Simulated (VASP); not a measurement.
# How U changes linear Cu chain, spacing 2.521 A, part 3 of 3

Aim: follow the moments and the gap of linear Cu chain, spacing 2.521 A as U grows.

VASP 6.6.1, plane waves and PAW; the level of theory is named at each step.

Still holding for the runs below: A U on the itinerant d states of such a compound is hard to justify; it moves the bands at the Fermi level.

So far. Step 8 (Series over U, start order fm, U 5): Energy at zero smearing: -1.15082 eV. Step 9 (Series over U, start order AFM, U 5): Energy at zero smearing: -1.15082 eV.

## (10) Series over U, start order fm, U 8 (continued)

Level of this step: LDA, DFT+U (Cu d 8 eV), spin-polarised from a ferromagnetic start; plane waves and PAW (Cu) (VASP).

From OUTCAR (step 10):

```text
  Total       -0.2312332     -0.2312332     -5.0115712      0.0000000     -0.0000000      0.0000000
  in kB       -0.5102645     -0.5102645    -11.0590839      0.0000000     -0.0000000      0.0000000
  external PRESSURE =      -4.0265376 kB  Pullay stress =       0.0000000 kB

 POSITION                                       TOTAL-FORCE (eV/Angst)
 -----------------------------------------------------------------------------------
      6.00000      6.00000      0.00000         0.000000     -0.000000      0.000000
      6.00000      6.00000      2.52100        -0.000000      0.000000     -0.000000
 -----------------------------------------------------------------------------------
    total drift:                                0.000000      0.000000      0.000000

  FREE ENERGIE OF THE ION-ELECTRON SYSTEM (eV)
  ---------------------------------------------------
  free  energy   TOTEN  =         0.1444323355 eV

  energy  without entropy=        0.1514846557  energy(sigma->0) =        0.14678311

 magnetization (x)
# of ion       s       p       d       tot
------------------------------------------
    1        0.000   0.000  -0.000   0.000
    2        0.000   0.000  -0.000   0.000
--------------------------------------------------
tot          0.000   0.000  -0.000   0.000

[... 2 parts as in an earlier step ...]

[... 1 further part left out ...]
[key lines of the parts left out:]
E-fermi :  -4.7904
```

Energy at zero smearing: 0.14678 eV.

## (11) Series over U, start order AFM, U 8

This step: LDA, DFT+U (Cu d 8 eV), spin-polarised from an antiferromagnetic start; plane waves and PAW (Cu) (VASP 6.6.1).

Input file INCAR:

```
SYSTEM = Cu
PREC = Normal
ENCUT = 360
EDIFF = 1E-06
NELM = 150
ISMEAR = 1
SIGMA = 0.1
LREAL = .FALSE.
ALGO = Normal
GGA = CA
NBANDS = 20
ISPIN = 2
MAGMOM = 0.6 -0.6
LDAU = .TRUE.
LDAUTYPE = 2
LDAUL = 2
LDAUU = 8
LDAUJ = 0
LDAUPRINT = 1
LASPH = .TRUE.
LMAXMIX = 4
LORBIT = 11
LWAVE = .FALSE.
LCHARG = .FALSE.
NCORE = 2
AMIX = 0.2
BMIX = 1E-04
AMIX_MAG = 0.8
BMIX_MAG = 1E-04
NEDOS = 1200
```

Input file POSCAR:

```
Cu
1.0
   12.0000000000      0.0000000000      0.0000000000
    0.0000000000     12.0000000000      0.0000000000
    0.0000000000      0.0000000000      5.0420000000
Cu
2
Direct
    0.5000000000      0.5000000000      0.0000000000
    0.5000000000      0.5000000000      0.5000000000
```

Input file KPOINTS:

```
Automatic mesh
0
Gamma
1 1 8
0 0 0
```

The projector-augmented-wave data sets are Cu (LDA family, release 64).

Command:

```sh
$ mpirun -np 2 vasp_std
```

What it wrote:

```text
[... set-up lines as in an earlier step ...]
 entering main loop
       N       E                     dE             d eps       ncg     rms          rms(c)
DAV:   1     0.143414691533E+03    0.14341E+03   -0.48090E+03   400   0.529E+02
DAV:   2     0.893190169456E+01   -0.13448E+03   -0.13155E+03   416   0.202E+02
DAV:   3     0.548810372195E+00   -0.83831E+01   -0.83560E+01   480   0.667E+01
DAV:   4     0.367255460313E+00   -0.18155E+00   -0.18144E+00   476   0.145E+01
[...]
DAV:  11     0.144432567927E+00   -0.36289E-04   -0.91560E-05   480   0.112E-01    0.245E-02
DAV:  12     0.144433251288E+00    0.68336E-06   -0.98599E-05   496   0.108E-01    0.361E-03
DAV:  13     0.144432819039E+00   -0.43225E-06   -0.11485E-06   308   0.131E-02
   1 F= 0.14443282E+00 E0= 0.14678350E+00  d E =-.705204E-02  mag=     0.0000
```

The job ended after 14 s (2 MPI ranks of AMD EPYC 7R13 (Zen 3), shared host; peak memory 0.33 GiB).

Parts of OUTCAR (step 11):

```text
  Total       -0.2126985     -0.2126985     -4.9927461      0.0000000      0.0000000      0.0000000
  in kB       -0.4693640     -0.4693640    -11.0175424      0.0000000      0.0000000      0.0000000
  external PRESSURE =      -3.9854235 kB  Pullay stress =       0.0000000 kB

 POSITION                                       TOTAL-FORCE (eV/Angst)
 -----------------------------------------------------------------------------------
      6.00000      6.00000      0.00000        -0.000000     -0.000000      0.000000
      6.00000      6.00000      2.52100         0.000000      0.000000      0.000000
 -----------------------------------------------------------------------------------
    total drift:                                0.000000      0.000000      0.000000

  FREE ENERGIE OF THE ION-ELECTRON SYSTEM (eV)
  ---------------------------------------------------
  free  energy   TOTEN  =         0.1444328190 eV

  energy  without entropy=        0.1514848585  energy(sigma->0) =        0.14678350

 magnetization (x)
# of ion       s       p       d       tot
------------------------------------------
    1        0.000  -0.000  -0.000   0.000
    2       -0.000   0.000   0.000  -0.000
--------------------------------------------------
tot          0.000   0.000   0.000   0.000

[... 2 parts as in an earlier step ...]

[... 1 further part left out ...]
[key lines of the parts left out:]
E-fermi :  -4.7896
```

Energy at zero smearing: 0.14678 eV.

## (12) Summary

This step: DFT+U series, LDA; plane waves and PAW (VASP 6.6.1).

Derived from the runs above.

Energies at different U are not comparable. U series, by row:

```csv
U (eV),J (eV),LDAUTYPE,start,energy (eV/atom),mean moment (μB),gap on the mesh (eV)
0,0,-,fm,-1.908,0.089,0
0,0,-,afm,-1.907,0,0
3,0,2,fm,-1.068,0.001,0
3,0,2,afm,-1.068,0,0
4,0.9,1,fm,-1.042,0.001,0
4,0.9,1,afm,-1.042,0,0
5,0,2,fm,-0.5754,0,0
5,0,2,afm,-0.5754,0,0
8,0,2,fm,0.07339,0,0
8,0,2,afm,0.07339,0,0
```

## (13) Results

```json
{
  "U = 0 eV, J = 0 eV, fm start": "mean size of the moments 0.09 μB",
  "U = 0 eV, J = 0 eV, afm start": "mean size of the moments 0.00 μB",
  "U = 3 eV, J = 0 eV, fm start": "mean size of the moments 0.00 μB",
  "U = 3 eV, J = 0 eV, afm start": "mean size of the moments 0.00 μB",
  "U = 4 eV, J = 0.9 eV, fm start": "mean size of the moments 0.00 μB",
  "U = 4 eV, J = 0.9 eV, afm start": "mean size of the moments 0.00 μB",
  "U = 5 eV, J = 0 eV, fm start": "mean size of the moments 0.00 μB",
  "U = 5 eV, J = 0 eV, afm start": "mean size of the moments 0.00 μB",
  "U = 8 eV, J = 0 eV, fm start": "mean size of the moments 0.00 μB",
  "U = 8 eV, J = 0 eV, afm start": "mean size of the moments 0.00 μB"
}
```

In words: For the ferromagnetic start without J, from U = 0 to 8 eV the mean moment goes from 0.09 to 0.00 μB, the cell stays metallic. A jump between neighbouring rows can also mean that the runs ended in different spin or orbital states. U acts inside the PAW spheres, so the same number means something else in a code with other projectors.

[Lines on the potential files, build, host, timing and source positions are cut from VASP's logs without a mark.]

[Logs are printed without paths, hosts, clocks, repeated set-up lines and the standing remarks that a program may print on its own settings, such as how far it seeks lower states.]

[Hosts, paths, dates, database ids (printed as entryN), source tags and the programs' standing remarks are cut or masked in the printed files.]

[In band tables of VASP the shares of atoms and orbitals are scaled to a sum of 1 inside the atoms' spheres.]

[Runs that stopped without an error message from VASP are left out.]
